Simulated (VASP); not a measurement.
Computed with r2SCAN meta-GGA, VASP's PBE PAW potentials (set 64) (plane waves; VASP).

VASP ran on this input.

KPOINTS:
```
Automatic mesh
0
Gamma
3 7 1
0 0 0
```

INCAR:
```
SYSTEM = Sr(211) slab
PREC = Normal
ENCUT = 400
EDIFF = 1E-6
NELM = 100
ALGO = Normal
LREAL = .FALSE.
LASPH = .TRUE.
ISMEAR = 1
SIGMA = 0.1
METAGGA = R2SCAN
LMIXTAU = .TRUE.
LMAXMIX = 4
LWAVE = .FALSE.
LCHARG = .FALSE.
NELMIN = 4
LDIPOL = .TRUE.
IDIPOL = 3
DIPOL = 0.5 0.5 0.5
LVHAR = .TRUE.
LORBIT = 11
```

### POSCAR
```
Sr(211) slab
1
   10.5552805465     0.0000000000     0.0000000000
    0.0000000000     4.3091749715     0.0000000000
    0.0000000000     0.0000000000    24.9863848389
Sr
8
Direct
  0.8331500820   0.2500000000   0.3258657893
  0.1663409003   0.7500000000   0.3754525070
  0.5002703134   0.2500000000   0.4253340921
  0.8332742837   0.7500000000   0.4749811416
  0.1667257163   0.2500000000   0.5250188584
  0.4997296866   0.7500000000   0.5746659079
  0.8336590997   0.2500000000   0.6245474930
  0.1668499180   0.7500000000   0.6741342107
```

POTCAR, in this order: Sr_sv (PBE.64 set). Program: vasp_std. Read from the step before: WAVECAR.

Output

### OUTCAR
```
 ion  position               nearest neighbor table
   1  0.833  0.250  0.326-   3 4.30   4 4.30   4 4.30   2 4.31   2 4.31
   2  0.166  0.750  0.375-   4 4.31   1 4.31   1 4.31   5 4.31   5 4.31   3 4.32   3 4.32
   3  0.500  0.250  0.425-   1 4.30   4 4.31   4 4.31   6 4.31   6 4.31   5 4.31   2 4.32   2 4.32
  LATTYP: Found a simple orthorhombic cell.
 ALAT       =     4.3091749715
 B/A-ratio  =     2.4494898945
 C/A-ratio  =     5.7984150108
 Subroutine PRICEL returns:
 Original cell was already a primitive cell.
 Subroutine GETGRP returns: Found  4 space group operations
The static configuration has the point symmetry S_2 .
 The point group associated with its full space group is C_2h.
The dynamic configuration has the point symmetry S_2 .
 Subroutine INISYM returns: Found  4 space group operations
 Subroutine IBZKPT returns following result:
 Found      8 irreducible k-points:

 Following reciprocal coordinates:
            Coordinates               Weight
  0.000000  0.000000  0.000000      1.000000
  0.333333  0.000000  0.000000      2.000000
  0.000000  0.142857  0.000000      2.000000
  0.333333  0.142857  0.000000      4.000000
  0.000000  0.285714  0.000000      2.000000
  0.333333  0.285714  0.000000      4.000000
  0.000000  0.428571  0.000000      2.000000
  0.333333  0.428571  0.000000      4.000000
   k-points           NKPTS =      8   k-points in BZ     NKDIM =      8   number of bands    NBANDS=     48
   number of dos      NEDOS =    301   number of ions     NIONS =      8
   total plane-waves  NPLWV = 163296
   dimension x,y,z NGX =    54 NGY =   24 NGZ =  126
   dimension x,y,z NGXF=   108 NGYF=   48 NGZF=  252
   ions per type =               8
   PREC   = normal    normal or accurate (medium, high low for compatibility)
   ISTART =      1    job   : 0-new  1-cont  2-samecut
   ICHARG =      0    charge: 1-file 2-atom 10-const
   ISPIN  =      1    spin polarized calculation?
   LNONCOLLINEAR =      F non collinear calculations
   LSORBIT =      F    spin-orbit coupling
   INIWAV =      1    electr: 0-lowe 1-rand  2-diag
   ENCUT  =  400.0 eV  29.40 Ry    5.42 a.u.  17.21  7.03 40.75*2*pi/ulx,y,z
   NELM   =    100;   NELMIN=  4; NELMDL=  0     # of ELM steps
   EDIFF  = 0.1E-05   stopping-criterion for ELM
   LREAL  =      F    real-space projection
   NLSPLINE    = F    spline interpolate recip. space projectors
   LMAXMIX     =    4 max onsite mixed and CHGCAR
   VOSKOWN=      0    Vosko Wilk Nusair interpolation
   EDIFFG = 0.1E-04   stopping-criterion for IOM
   NSW    =      0    number of steps for IOM
   NBLOCK =      1;   KBLOCK =      1    inner block; outer block
   IBRION =     -1    ionic relax: 0-MD 1-quasi-New 2-CG
   NFREE  =      0    steps in history (QN), initial steepest desc. (CG)
   ISIF   =      2    stress and relaxation
   ISYM   =      2    0-nonsym 1-usesym 2-fastsym
   TEIN   =    0.0    initial temperature
   TEBEG  =    0.0;   TEEND  =   0.0 temperature during run
   SMASS  =  -3.00    Nose mass-parameter (am)
   PSTRESS=    0.0 pullay stress
   NELECT =      80.0000    total number of electrons
   EFERMI =   0.00;   METHOD = LEGACY
   ISMEAR =     1;   SIGMA  =   0.10  broadening in eV -4-tet -1-fermi 0-gaus
   IALGO  =     38    algorithm
   LDIAG  =      T    sub-space diagonalisation (order eigenvalues)
   IMIX   =      4    mixing-type and parameters
     AMIX     =   0.40;   BMIX     =  1.00
     AMIX_MAG =   1.60;   BMIX_MAG =  1.00
     AMIN     =   0.10
   METAGGA = R2SCAN    functional components
   VOSKOWN =     0    Vosko Wilk Nusair interpolation
   LHFCALC =     F    Hartree Fock is set to
   LHFONE  =     F    Hartree Fock one center treatment
   AEXX    =    0.0000 exact exchange contribution
   IVDW    =     0    specifies the selected vdW correction
   LEPSILON=     F    determine dielectric tensor
...
```

### OSZICAR
```
       N       E                     dE             d eps       ncg     rms          rms(c)
DAV:   1    -0.118336805173E+03   -0.11834E+03   -0.68213E-03   920   0.209E-01    0.268E-01
DAV:   2    -0.118335572500E+03    0.12327E-02   -0.34013E-03   880   0.165E-01    0.956E-02
DAV:   3    -0.118335779142E+03   -0.20664E-03   -0.49579E-04   872   0.762E-02    0.857E-02
DAV:   4    -0.118335869303E+03   -0.90162E-04   -0.10402E-04   816   0.427E-02    0.619E-02
DAV:   5    -0.118335919752E+03   -0.50449E-04   -0.51334E-05   768   0.316E-02    0.214E-02
DAV:   6    -0.118335922375E+03   -0.26232E-05   -0.24910E-05   760   0.248E-02    0.815E-03
DAV:   7    -0.118335907675E+03    0.14700E-04   -0.22735E-05   744   0.300E-02    0.316E-03
DAV:   8    -0.118335909501E+03   -0.18261E-05   -0.88776E-06   552   0.162E-02    0.313E-03
DAV:   9    -0.118335900532E+03    0.89691E-05   -0.66515E-06   552   0.131E-02    0.122E-03
DAV:  10    -0.118335908543E+03   -0.80108E-05   -0.32797E-06   552   0.887E-03    0.841E-04
DAV:  11    -0.118335905400E+03    0.31433E-05   -0.35426E-06   536   0.910E-03    0.506E-04
DAV:  12    -0.118335914070E+03   -0.86699E-05   -0.36182E-06   528   0.948E-03    0.425E-04
DAV:  13    -0.118335908346E+03    0.57233E-05   -0.24205E-06   528   0.761E-03    0.150E-04
DAV:  14    -0.118335914515E+03   -0.61688E-05   -0.16468E-06   560   0.618E-03    0.255E-04
DAV:  15    -0.118335911071E+03    0.34444E-05   -0.85103E-07   552   0.442E-03    0.244E-04
DAV:  16    -0.118335914585E+03   -0.35140E-05   -0.42211E-07   520   0.378E-03    0.154E-04
DAV:  17    -0.118335911951E+03    0.26338E-05   -0.35545E-07   496   0.317E-03    0.692E-05
DAV:  18    -0.118335914132E+03   -0.21807E-05   -0.19201E-07   480   0.256E-03    0.674E-05
DAV:  19    -0.118335912844E+03    0.12879E-05   -0.92369E-08   448   0.189E-03    0.280E-05
DAV:  20    -0.118335912406E+03    0.43803E-06   -0.71949E-08   440   0.159E-03
   1 F= -.11833591E+03 E0= -.11833437E+03  d E =-.463644E-02
```

### OUTCAR
```
------------------------ aborting loop because EDIFF is reached ----------------------------------------
  FORCE on cell =-STRESS in cart. coord.  units (eV):
  Direction    XX          YY          ZZ          XY          YZ          ZX
  --------------------------------------------------------------------------------------
  Total       -0.8670310     -0.2767977     -0.8823730      0.0000000      0.0000000      0.5816353
  in kB       -1.2223002     -0.3902166     -1.2439287      0.0000000      0.0000000      0.8199625
  external PRESSURE =      -0.9521485 kB  Pullay stress =       0.0000000 kB
  volume of cell :     1136.49
      direct lattice vectors                 reciprocal lattice vectors
    10.555280547  0.000000000  0.000000000     0.094739310  0.000000000  0.000000000
     0.000000000  4.309174972  0.000000000     0.000000000  0.232062983  0.000000000
     0.000000000  0.000000000 24.986384839     0.000000000  0.000000000  0.040021796
 POSITION                                       TOTAL-FORCE (eV/Angst)
 -----------------------------------------------------------------------------------
      8.79413      1.07729      8.14221        -0.032049      0.000000      0.094201
      1.75577      3.23188      9.38120        -0.077573      0.000000     -0.005564
      5.28049      1.07729     10.62756         0.050867      0.000000      0.015496
      8.79544      3.23188     11.86806        -0.009417      0.000000     -0.053857
      1.75984      1.07729     13.11832         0.009417     -0.000000      0.053857
      5.27479      3.23188     14.35882        -0.050867      0.000000     -0.015496
      8.79951      1.07729     15.60518         0.077573      0.000000      0.005564
      1.76115      3.23188     16.84418         0.032049      0.000000     -0.094201
 -----------------------------------------------------------------------------------
    total drift:                                0.000000     -0.000000      0.000000
  FREE ENERGIE OF THE ION-ELECTRON SYSTEM (eV)
  ---------------------------------------------------
  free  energy   TOTEN  =      -118.3359124059 eV

  energy  without entropy=     -118.3312759708  energy(sigma->0) =     -118.33436693

 total charge

# of ion       s       p       d       tot
------------------------------------------
    1        2.065   5.788   0.085   7.938
    2        2.060   5.796   0.100   7.956
    3        2.056   5.801   0.106   7.963
    4        2.053   5.807   0.116   7.975
    5        2.053   5.807   0.116   7.975
    6        2.056   5.801   0.106   7.963
    7        2.060   5.796   0.100   7.956
    8        2.065   5.788   0.085   7.938
--------------------------------------------------
tot         16.469  46.384   0.811  63.664
```
(Selected blocks of OUTCAR.)

**OUTCAR**
```
 val. band max:       -0.8325981004   @ k =   0.3333   0.4286   0.0000

 cond. band min:      -0.8115178484   @ k =   0.0000   0.0000   0.0000


 Fermi energy:        -0.8141734191

 k-point     1 :       0.0000    0.0000    0.0000
  band No.  band energies     occupation
      1     -39.6136      2.00000
      2     -39.6136      2.00000
      3     -39.3164      2.00000
      4     -39.3164      2.00000
      5     -39.1563      2.00000
      6     -39.1520      2.00000
      7     -38.8879      2.00000
      8     -38.8835      2.00000
      9     -20.9930      2.00000
     10     -20.9930      2.00000
     11     -20.9552      2.00000
     12     -20.9552      2.00000
     13     -20.8394      2.00000
     14     -20.8394      2.00000
     15     -20.7241      2.00000
     16     -20.7220      2.00000
     17     -20.6362      2.00000
     18     -20.6347      2.00000
     19     -20.5731      2.00000
     20     -20.5730      2.00000
     21     -20.5728      2.00000
     22     -20.5028      2.00000
     23     -20.4832      2.00000
     24     -20.4695      2.00000
     25     -20.4396      2.00000
     26     -20.4230      2.00000
     27     -20.2702      2.00000
     28     -20.2453      2.00000
     29     -20.2359      2.00000
     30     -20.1979      2.00000
     31     -20.1896      2.00000
     32     -20.1733      2.00000
     33      -4.3741      2.00000
     34      -3.5716      2.00000
     35      -2.8038      2.00000
     36      -2.8037      2.00000
     37      -2.4337      2.00000
     38      -2.0690      2.00000
     39      -1.9944      2.00000
     40      -1.5972      2.00000
     41      -0.8115      0.95507
     42      -0.7305      0.00219
     43      -0.3310     -0.00000
     44      -0.2751     -0.00000
     45      -0.2301     -0.00000
     46      -0.1762     -0.00000
     47       0.0365     -0.00000
     48       0.0619     -0.00000

 k-point     2 :       0.3333    0.0000    0.0000
  band No.  band energies     occupation
...
```

This is a static run at fixed positions. Its electronic loop converged, but the atoms are not fully relaxed: forces of up to 0.10 eV/Å remain.

The cell is a thin slab with vacuum, built from Sr (fcc): (211) face.
